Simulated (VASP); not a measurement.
OSZICAR of a VASP run on Rh:

OSZICAR:
```
       N       E                     dE             d eps       ncg     rms          rms(c)
DAV:   1     0.126997765160E+05    0.12700E+05   -0.49293E+05  4720   0.164E+03
DAV:   2     0.983755003409E+02   -0.12601E+05   -0.12242E+05  4704   0.574E+02
DAV:   3    -0.571627501171E+03   -0.67000E+03   -0.59193E+03  4856   0.132E+02
DAV:   4    -0.592186856088E+03   -0.20559E+02   -0.20280E+02  4784   0.222E+01
DAV:   5    -0.592471337210E+03   -0.28448E+00   -0.28428E+00  5032   0.247E+00    0.848E+01
DAV:   6    -0.556687315832E+03    0.35784E+02   -0.12148E+02  4704   0.207E+01    0.277E+01
DAV:   7    -0.555272634446E+03    0.14147E+01   -0.27204E+00  4792   0.236E+00    0.118E+01
DAV:   8    -0.554998657754E+03    0.27398E+00   -0.36675E-01  4704   0.147E+00    0.185E+00
DAV:   9    -0.554986776779E+03    0.11881E-01   -0.13458E-02  4696   0.292E-01    0.277E-01
DAV:  10    -0.554987201382E+03   -0.42460E-03   -0.30777E-04  4912   0.319E-02    0.168E-02
DAV:  11    -0.554987204075E+03   -0.26923E-05   -0.20067E-05  4960   0.707E-03    0.522E-03
DAV:  12    -0.554987203690E+03    0.38519E-06   -0.62410E-07  4424   0.165E-03    0.828E-04
DAV:  13    -0.554987203715E+03   -0.25379E-07   -0.19216E-08  2432   0.229E-04
   1 F= -.55498720E+03 E0= -.55499168E+03  d E =0.134346E-01
 Found     1 degrees of freedom:
       N       E                     dE             d eps       ncg     rms          rms(c)
DAV:   1    -0.554973167815E+03    0.14036E-01   -0.16726E+00  8584   0.467E+00    0.216E-01
DAV:   2    -0.554986033333E+03   -0.12866E-01   -0.13423E-01  6912   0.650E-01    0.168E-01
DAV:   3    -0.554986292816E+03   -0.25948E-03   -0.19730E-03  7272   0.178E-01    0.213E-01
DAV:   4    -0.554985933087E+03    0.35973E-03   -0.59738E-04  7272   0.123E-01    0.909E-02
DAV:   5    -0.554985912267E+03    0.20820E-04   -0.13126E-04  7200   0.540E-02    0.753E-02
DAV:   6    -0.554985901332E+03    0.10935E-04   -0.10937E-04  7144   0.465E-02    0.665E-02
DAV:   7    -0.554985862067E+03    0.39265E-04   -0.54881E-05  7168   0.408E-02    0.180E-02
DAV:   8    -0.554985864380E+03   -0.23134E-05   -0.14064E-05  7104   0.175E-02    0.199E-02
DAV:   9    -0.554985860814E+03    0.35662E-05   -0.54514E-06  7096   0.129E-02    0.610E-03
DAV:  10    -0.554985860960E+03   -0.14593E-06   -0.16016E-06  7112   0.621E-03    0.652E-03
DAV:  11    -0.554985860929E+03    0.30559E-07   -0.85269E-07  6288   0.491E-03
   2 F= -.55498586E+03 E0= -.55499034E+03  d E =0.134315E-01
       N       E                     dE             d eps       ncg     rms          rms(c)
DAV:   1    -0.554939001021E+03    0.46860E-01   -0.59446E+00  8592   0.813E+00    0.396E-01
DAV:   2    -0.554986758413E+03   -0.47757E-01   -0.49471E-01  6912   0.125E+00    0.367E-01
DAV:   3    -0.554987257776E+03   -0.49936E-03   -0.78772E-03  7224   0.360E-01    0.383E-01
DAV:   4    -0.554986191439E+03    0.10663E-02   -0.22331E-03  7256   0.227E-01    0.191E-01
DAV:   5    -0.554986017075E+03    0.17436E-03   -0.52252E-04  7192   0.113E-01    0.132E-01
DAV:   6    -0.554986071290E+03   -0.54215E-04   -0.41971E-04  7176   0.977E-02    0.149E-01
DAV:   7    -0.554985869357E+03    0.20193E-03   -0.26046E-04  7168   0.892E-02    0.368E-02
DAV:   8    -0.554985871822E+03   -0.24655E-05   -0.66014E-05  7088   0.369E-02    0.341E-02
DAV:   9    -0.554985862687E+03    0.91348E-05   -0.20235E-05  7080   0.232E-02    0.147E-02
DAV:  10    -0.554985861145E+03    0.15428E-05   -0.57505E-06  7072   0.123E-02    0.822E-03
DAV:  11    -0.554985861981E+03   -0.83598E-06   -0.26182E-06  7288   0.829E-03    0.128E-02
DAV:  12    -0.554985860627E+03    0.13536E-05   -0.16403E-06  7280   0.689E-03    0.289E-03
DAV:  13    -0.554985860642E+03   -0.15134E-07   -0.35812E-07  5640   0.277E-03
   3 F= -.55498586E+03 E0= -.55499034E+03  d E =0.134315E-01
```

Q: Which electronic solver shows in the log?

A: It is blocked Davidson (ALGO = Normal, or the opening steps of other solvers). The INCAR had ALGO = Normal.

Q: Can the final energy be trusted as converged?

A: The run converged. It stopped with EDIFF = 1E-7, NELM = 100 (LDA (Ceperley-Alder, Perdew-Zunger), plane waves, VASP's LDA PAW potentials (set 64)).

The cell is a supercell, built from Rh (fcc).
